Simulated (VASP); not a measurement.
```xyz
12
Lattice="5.4012 0.0000 0.0000 0.0000 5.4012 0.0000 0.0000 0.0000 5.4012" Properties=species:S:1:pos:R:3 pbc="T T T"
Fe     0.0000     2.7006     2.7006
Fe     2.7006     0.0000     2.7006
Fe     0.0000     0.0000     0.0000
Fe     2.7006     2.7006     0.0000
S      3.3193     4.7826     0.6186
S      0.6186     3.3193     4.7826
S      3.3193     3.3193     3.3193
S      2.0820     2.0820     2.0820
S      4.7826     0.6186     3.3193
S      4.7826     2.0820     0.6186
S      0.6186     4.7826     2.0820
S      2.0820     0.6186     4.7826
```

Level of theory: r2SCAN meta-GGA, VASP's PBE PAW potentials (set 64) (plane waves; VASP). Numerical set-up: 400 eV cut-off, 4×4×4 Γ-centred mesh, Gaussian smearing of 0.050 eV, potentials Fe S.

**Question.** What does the run give for the energy per atom (σ→0), band gap (on the k-mesh) with the smallest direct gap where there is one?

**Answer.** 
```
Quantity                                       Value
-----------------------------------  ---------------
band gap (on the k-mesh)                     0.99 eV
smallest direct gap (on the k-mesh)          1.06 eV
energy per atom (σ→0)                -10.635 eV/atom
```

Only differences to runs with the same potentials and settings are physical.

The compound is FeS2 in the pyrite structure. It was relaxed first. The start is the result of an earlier pass. The run is not spin-polarised, so no magnetic state was tried.
